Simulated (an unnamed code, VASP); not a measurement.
# BiP (rocksalt type (invented)): VASP beside the unnamed code, part 2 of 2

One calculation is typed for both programs; each brings its own data sets. How far apart do they land? The cell is generated by rule, not measured, and may not be a known phase. The cell is taken from a series of runs on this material, whose earlier steps may have relaxed, scaled, displaced or heated it; both programs get it as it stands.

VASP 6.6.1 and the unnamed code.

So far: Set-up; VASP: relaxation of cell and atoms, LDA.

### 3. The unnamed code: relaxation of cell and atoms, LDA

Level of this step: the unnamed code beside VASP: Kohn-Sham DFT, plane waves, LDA (unnamed code).

The unnamed code runs on its default PAW (the set named soft_2) files.

The same cell, functional (in two slightly different forms), mesh and smearing now go to the unnamed code, which takes its cutoff from its data sets.

File input.yaml:

```yaml
crystal:
  lattice:
    - [0.0, 2.8673560716, 2.8673560716]
    - [2.8673560716, 0.0, 2.8673560716]
    - [2.8673560716, 2.8673560716, 0.0]
  atoms:
    - { symbol: Bi, position: [0.0, 0.0, 0.0] }
    - { symbol: P, position: [0.5, 0.5, 0.5] }
kpoints:
  mp_grid: { grid: [12, 12, 12] }
hamiltonian:
  xc: lda
scf:
  occupations: { method: gaussian, width: 0.1 }
output:
  forces: true
  stress: true
  eigenvalues: true
relax:
  adjacent_minimum: "off"
  f_tol: 0.005
  max_steps: 80
  cell: { stress_tol: 0.05 }
```

Started as:

```
$ dft run input.yaml --threads 2 --pin off --max-ram 5120MiB --backend cpu --events-out ev --progress --plain --runs-dir out
```

Numbers of over 12 decimals in the logs are rounded to 6 here.

Log:

```text
Engine: dft, aarch64-unknown-linux-gnu
Pseudopotentials: kind: paw
Pseudopotential: Bi, paw, valence charge 15, recommended cutoff 420 eV (normal), Bi.paw
Pseudopotential: P, paw, valence charge 5, recommended cutoff 420 eV (normal), P.paw
Functional definition: SPW92
  exchange = slater_x
  correlation = pw_c
Crystal: 2 atoms, lattice volume = 47.149 Å³
Basis set: ecut = 420 eV, 941 PW (Γ)
Bands: 14, of which v1, the nominal top of the filled ones, is band 10 counted from 1 (9 counted from 0)
Symmetry: 48 space group operations
Space group: Fm-3m (ITA 225), of the structure as read, at distance tolerance 3.6e-5 Å
k-points: 72 of 1728
Non-local potential: Bi, projectors of the file, l = 0: 2, l = 1: 2, l = 2: 2, l = 3: 2
Non-local potential: P, projectors of the file, l = 0: 2, l = 1: 2, l = 2: 2
PAW form: soft (Blöchl's): semilocal exchange-correlation on the pseudo side does not see the compensation charge
PAW frozen core: Bi, regenerated for the run's functional, and the local potential with it (the file was generated under x = pbe(κ = 0.804, μ = 0.219515), c = pbe(β = 0.066725))
PAW frozen core: P, regenerated for the run's functional, and the local potential with it (the file was generated under x = pbe(κ = 0.804, μ = 0.219515), c = pbe(β = 0.066725))
PAW one-centre angular grid: Bi, 590 points (default); XC on 64 Gauss nodes
PAW one-centre angular grid: P, 110 points (default); XC on 64 Gauss nodes
Initial density: superposition of atomic densities (neutral atoms: chi_scale 0, normalization atom), corrected by the library's trained network
Initial wavefunctions: pseudopotential atomic-orbital guess
Functional: x = slater, c = lda
SCF iter   1: F=—  HF=-12811.655067 eV  |F-HF|=—  |Δ(HF+E_count)|=         —  Δρ=4.24e-3  dr2=8.18e-3  ethr=1.77e-3  ⟨swp⟩=6.4  Hψ=5935  notcnv=0
preconditioner: auto → none  [insulator: Δε(μ)=0.128 eV  Ē_g=18.246 eV  σ=0.100 eV  W_gap=0.50  n_scr=14 (ndim 8)  ℏωp=24.2 eV  f_vac=0.000  D(μ)=0.23/eV (n_scr^D=0)  ε∞_Penn≈2.8]
SCF iter   2: F=—  HF=-12811.651947 eV  |F-HF|=—  |Δ(HF+E_count)|=   3.12e-3  Δρ=2.35e-3  dr2=2.95e-3  ethr=4.09e-5  ⟨swp⟩=1.9  Hψ=1813  notcnv=0
SCF iter   3: F=—  HF=-12811.651212 eV  |F-HF|=—  |Δ(HF+E_count)|=   7.35e-4  Δρ=3.87e-4  dr2=6.86e-5  ethr=1.47e-5  ⟨swp⟩=2.2  Hψ=1319  notcnv=0
SCF iter   4: F=—  HF=-12811.651179 eV  |F-HF|=—  |Δ(HF+E_count)|=   3.28e-5  Δρ=7.72e-5  dr2=1.05e-6  ethr=3.43e-7  ⟨swp⟩=2.0  Hψ=1745  notcnv=0
iter 5 did not close the SCF: its close was put off for the readings that it lacked (scf_convergence_deferred on its scf_iter line)
SCF iter   5: F=-12811.651180 eV  HF=-12811.651179 eV  |F-HF|=1.17e-7  |Δ(HF+E_count)|=   6.20e-7  Δρ=2.24e-5  dr2=7.52e-8  ethr=5.23e-9  ⟨swp⟩=2.2  Hψ=1763  notcnv=0
SCF iter   6: F=-12811.651180 eV  HF=-12811.651180 eV  |F-HF|=1.44e-9  |Δ(HF+E_count)|=   1.18e-7  Δρ=2.83e-6  dr2=1.37e-9  ethr=3.76e-10  ⟨swp⟩=5.0  Hψ=5177  notcnv=0
SCF 1 converged in 6 iterations: F = -12811.651180 eV  dr2 = 1.37e-9
  greatest PAW one-centre occupation: 0.989 electrons in one spin orbital (limit 2), on the Bi atom at site 0 (counted from 0), in its partial waves of l = 2
relax step   1: F+E_penalty+E_count = -12811.65117956 eV  Δ(F+E_penalty+E_count) = +0.000e0 eV  max|allowed force component| = 9.598e-30 eV/Å  Δτ_max = 0.0000 Å  P = -0.039 GPa  Ω = 47.149 Å³  (6 SCF iters, dr2 threshold 1.00e-7 eV, accepted)
Initial density: handed on by an earlier stage of this run
Initial wavefunctions: pseudopotential atomic-orbital guess (no wavefunctions were taken with the density)
iter 1 solved again at ethr=3.47e-7 eV; its pass at ethr=3.10e-3 eV (dr2=6.93e-5 eV) is discarded
SCF iter   1: F=—  HF=-12811.651160 eV  |F-HF|=—  |Δ(HF+E_count)|=         —  Δρ=3.15e-6  dr2=1.97e-9  ethr=3.47e-7  ⟨swp⟩=4.3  Hψ=9288  notcnv=0
eigensolver tolerance schedule: the retry pair's looser diagonalisation over-reported the residual by 35126.45 of it (diagonalisation noise at an unbounded share of the residual, at the tolerance the schedule requests for it); recorded, not acted on — ethr = c·dr2/N_el stays at c = 1.0e-1
preconditioner: auto → none  [insulator: Δε(μ)=0.159 eV  Ē_g=18.222 eV  σ=0.100 eV  W_gap=0.60  n_scr=14 (ndim 8)  ℏωp=24.2 eV  f_vac=0.000  D(μ)=0.21/eV (n_scr^D=0)  ε∞_Penn≈2.8]
SCF iter   2: F=—  HF=-12811.651180 eV  |F-HF|=—  |Δ(HF+E_count)|=   1.91e-5  Δρ=1.39e-6  dr2=3.23e-10  ethr=9.87e-12  ⟨swp⟩=4.3  Hψ=2630  notcnv=0
SCF iter   3: F=—  HF=-12811.651180 eV  |F-HF|=—  |Δ(HF+E_count)|=  4.13e-10  Δρ=4.67e-7  dr2=3.43e-11  ethr=1.61e-12  ⟨swp⟩=2.3  Hψ=1455  notcnv=0
iter 4 did not close the SCF: its close was put off for the readings that it lacked (scf_convergence_deferred on its scf_iter line)
SCF iter   4: F=-12811.651180 eV  HF=-12811.651180 eV  |F-HF|=1.82e-12  |Δ(HF+E_count)|=  5.64e-11  Δρ=4.13e-8  dr2=5.31e-13  ethr=1.00e-12  ⟨swp⟩=1.1  Hψ=1015  notcnv=0
iter 5 did not close the SCF: its close was put off for the readings that it lacked (scf_convergence_deferred on its scf_iter line)
SCF iter   5: F=-12811.651180 eV  HF=-12811.651180 eV  |F-HF|=9.09e-12  |Δ(HF+E_count)|=  5.46e-12  Δρ=1.60e-8  dr2=8.14e-14  ethr=1.00e-12  ⟨swp⟩=1.1  Hψ=1018  notcnv=0
iter 6 did not close the SCF: its close was put off for the readings that it lacked (scf_convergence_deferred on its scf_iter line)
SCF iter   6: F=-12811.651180 eV  HF=-12811.651180 eV  |F-HF|=1.82e-12  |Δ(HF+E_count)|=  5.46e-12  Δρ=7.77e-10  dr2=2.29e-16  ethr=1.00e-12  ⟨swp⟩=1.1  Hψ=1018  notcnv=0
iter 7 did not close the SCF: its close was put off for the readings that it lacked (scf_convergence_deferred on its scf_iter line)
SCF iter   7: F=-12811.651180 eV  HF=-12811.651180 eV  |F-HF|=5.46e-12  |Δ(HF+E_count)|=  1.82e-12  Δρ=4.91e-10  dr2=1.07e-16  ethr=1.00e-12  ⟨swp⟩=1.1  Hψ=1016  notcnv=0
SCF iter   8: F=-12811.651180 eV  HF=-12811.651180 eV  |F-HF|=0.00e0  |Δ(HF+E_count)|=  1.82e-12  Δρ=2.30e-10  dr2=9.54e-18  ethr=1.00e-12  ⟨swp⟩=4.9  Hψ=4208  notcnv=0
SCF 2 converged in 8 iterations: F = -12811.651180 eV  dr2 = 9.54e-18
relax step   2: F+E_penalty+E_count = -12811.65117956 eV  Δ(F+E_penalty+E_count) = -1.874e-10 eV  max|allowed force component| = 1.091e-29 eV/Å  Δτ_max = 0.0000 Å  P = -0.039 GPa  Ω = 47.149 Å³  stress off target by 3.89e-2 GPa  SCF on the basis re-selected at this cell (its energy is not comparable with the rows above)  (8 SCF iters)
basis re-selected at this cell: Δ(F+E_penalty+E_count) = -1.874e-10 eV, ΔP = -0.000 GPa vs the last step (what re-selecting the basis moved, of the pressure what is left beyond the Pulay correction that the steps carried, after the strain that the cell walked since its last selection, with what the two solves' SCF thresholds leave and, on support functions, any second-order correction that the steps lacked; it is no  [...]
SCF converged after 8 iterations
Free energy (F): -12811.651180 eV
Harris-Foulkes:  -12811.651180 eV  (|F-HF|=0.00e0)
Internal energy: -12811.650144 eV  (E = F + TS)
E sigma→0 (E₀):  -12811.650662 eV
Entropy (-TS):   -0.001036 eV (-0.518 meV/atom)
Fermi energy:    10.643101 eV
--- Per-component energies (eV) ---
  E_band       = -76.635845
  E_kinetic    = 373.241046
  E_local      = -1525.519338  (includes V_loc(G=0)·N_el)
  E_nonlocal   = 600.579230
  E_hartree    = 489.492375
  E_xc         = -212.356978
  E_vxc        = -206.347920  (∫ρ·V_xc dr)
  E_paw        = -10892.925632  (= ΣΔE_a)
  E_vpaw       = -297.573084  (= ΣTr[D̂ρ^β])
  E_aug_tail   = -0.000531  (compensation charges beyond the density's cutoff)
  E_ewald      = -1644.272783
  E_core_change = 0.112467  (= ΣΔE_core)
  E_smearing   = -0.001036  (= −TS)
  E_closure    = -0.000000  (closes the sum)
  Σ components = -12811.651180   (vs F -12811.651180, Δ=0.00e0)
--- Forces (eV/Å), atoms counted from 1 ---
  atom   1  Bi    -0.00000000     0.00000000     0.00000000
  atom   2  P      0.00000000    -0.00000000     0.00000000
  max |Σ_I F_I| component: 1.21e-29 eV/Å
--- Stress (GPa, compression-positive) ---
       -0.038887      -0.000000       0.000000
       -0.000000      -0.038887       0.000000
        0.000000       0.000000      -0.038887
  P = ⅓ Tr σ = -0.0389 GPa (-0.389 kbar)
--- Band table (eV; the first three rows and the last of 72) ---
  k-point 0: bands = [... 6 lower, 5.2657, 8.7975, 8.7975, 8.7975, 14.7341, 14.7341, 14.7341, 16.1378]
  k-point 1: bands = [... 6 lower, 4.8812, 8.8177, 8.8177, 9.0196, 14.2404, 14.2802, 14.2802, 16.0973]
  k-point 2: bands = [... 6 lower, 3.9723, 8.8850, 8.8850, 9.4504, 13.3369, 13.3780, 13.3780, 16.1573]
  k-point 71: bands = [... 6 lower, 0.8573, 5.2541, 5.2541, 10.3814, 11.4780, 15.7042, 15.7042, 18.1079]
--- Relaxed structure (1 steps of the walk, 1 accepted, 1 SCFs on fresh bases) ---
  F+E_penalty+E_count = -12811.65117956 eV   max|allowed force component| = 1.091e-29 eV/Å   (the final SCF, on the basis selected at the relaxed cell)
  cell:  # Å, volume = 47.1493 Å³
    - [0.0, 2.8673560716, 2.8673560716]
    - [2.8673560716, 0.0, 2.8673560716]
    - [2.8673560716, 2.8673560716, 0.0]
  atoms:
    - { symbol: Bi, position: [0.0, 0.0, 0.0] }
    - { symbol: P, position: [0.500000, 0.500000, 0.500000] }
```

Elapsed: 3 s, on 2 threads of Arm Neoverse V2, shared host.

### 4. Comparison

Known differences besides the potentials themselves: the two LDA forms differ slightly; the cutoff is 420 eV in the unnamed code and 600 eV in VASP; VASP's log shows a relativistic correction to its local exchange, the unnamed code's none; the unnamed code adds a Pulay correction to the stress that steers its cell, VASP none. Total energies have different zeros and are not compared.

Both answers:

```
                                         quantity  unnamed  VASP  difference
                                      volume (Å³)   47.15  47.20     -0.11 %
edge a after relaxation, in the typed setting (Å)   4.055  4.057     -0.04 %
```

### 5. What came out

| Item | Value |
| --- | --- |
| difference in volume (relaxation of cell and atoms, LDA) | -0.11 % |

**Reading.** The difference in volume is -0.11 % (relaxation of cell and atoms, LDA), within the 1.2 % picked in this series as the mark of a large difference, as far as the stopping tolerances let one tell. Such differences can come from data sets, numerical settings and the points named under the comparisons, not from the functional's error against experiment.

[Lines on the potential files, build, host, timing and source positions are cut from VASP's logs without a mark.]

[Logs are printed without paths, hosts, clocks, repeated set-up lines and the standing remarks that a program may print on its own settings, such as how far it seeks lower states.]

[Hosts, paths, dates, database ids (printed as entryN), source tags and the programs' standing remarks are cut or masked in the printed files.]

[VASP runs that did not converge can be left out without a line of their own.]
